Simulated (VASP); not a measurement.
Data:

```yaml
crystal:
  lattice:
    - [1.59551, -2.76351, 0.00000]
    - [1.59551, 2.76351, 0.00000]
    - [0.00000, 0.00000, 5.09157]
  atoms:
    - { symbol: Mg, position: [0.33333, 0.66667, 0.25000] }
    - { symbol: Mg, position: [0.66667, 0.33333, 0.75000] }
```

Calculation: PBEsol GGA, VASP's PBE PAW potentials (set 64) (plane waves; VASP). Run with 480 eV cut-off, 18×18×10 Γ-centred mesh, first-order Methfessel-Paxton smearing of 0.10 eV, potentials Mg.

Each row applies one change to this cell, which was relaxed at other settings and keeps the small stress of the first row; at a fixed cut-off the stress holds a Pulay part, so it need not integrate to ΔE exactly. Stress is in GPa, positive when the cell is compressed.

| change | ΔE (meV/atom) | σxx | σyy | σzz | largest shear component, with its sign (GPa) | largest force (eV/Å) |
|---|---|---|---|---|---|---|
| none | 0.0 | -0.14 | -0.14 | 0.42 | 0.00 | 0.000 |
| biaxial strain of +0.5 % in the xy plane | 0.5 | -0.57 | -0.57 | 0.17 | 0.00 | 0.000 |
| biaxial strain of -0.5 % in the xy plane | 0.1 | 0.30 | 0.30 | 0.69 | 0.00 | 0.000 |
| biaxial strain of +1.0 % in the xy plane | 1.6 | -0.98 | -0.98 | -0.05 | 0.00 | 0.000 |
| biaxial strain of -1.0 % in the xy plane | 0.8 | 0.77 | 0.77 | 0.97 | 0.00 | 0.000 |
| biaxial strain of +1.5 % in the xy plane | 3.3 | -1.36 | -1.36 | -0.27 | 0.00 | 0.000 |
| biaxial strain of -1.5 % in the xy plane | 2.2 | 1.29 | 1.29 | 1.21 | 0.00 | 0.000 |
| biaxial strain of +2.0 % in the xy plane | 5.5 | -1.72 | -1.72 | -0.47 | 0.00 | 0.000 |
| biaxial strain of -2.0 % in the xy plane | ___ | ___ | ___ | ___ | ___ | ___ |
| biaxial strain of +2.5 % in the xy plane | ___ | ___ | ___ | ___ | ___ | ___ |
| biaxial strain of -2.5 % in the xy plane | 7.4 | 2.44 | 2.44 | 1.67 | 0.00 | 0.000 |
| biaxial strain of +3.0 % in the xy plane | 11.4 | -2.42 | -2.42 | -0.77 | 0.00 | 0.000 |
| biaxial strain of -3.0 % in the xy plane | 11.1 | 3.03 | 3.03 | 1.97 | 0.00 | 0.000 |

**Question.** Complete the blanks.

**Answer.** 
- biaxial strain of -2.0 % in the xy plane, ΔE (meV/atom): 4.4
- biaxial strain of -2.0 % in the xy plane, σxx: 1.86
- biaxial strain of -2.0 % in the xy plane, σyy: 1.86
- biaxial strain of -2.0 % in the xy plane, σzz: 1.42
- biaxial strain of -2.0 % in the xy plane, largest shear component, with its sign (GPa): 0.00
- biaxial strain of -2.0 % in the xy plane, largest force (eV/Å): 0.000
- biaxial strain of +2.5 % in the xy plane, ΔE (meV/atom): 8.2
- biaxial strain of +2.5 % in the xy plane, σxx: -2.07
- biaxial strain of +2.5 % in the xy plane, σyy: -2.07
- biaxial strain of +2.5 % in the xy plane, σzz: -0.64
- biaxial strain of +2.5 % in the xy plane, largest shear component, with its sign (GPa): 0.00
- biaxial strain of +2.5 % in the xy plane, largest force (eV/Å): 0.000

Failed runs are left out, and for metals the shear rows, which the mesh's noise covers.

The compound is Mg in the hcp structure.
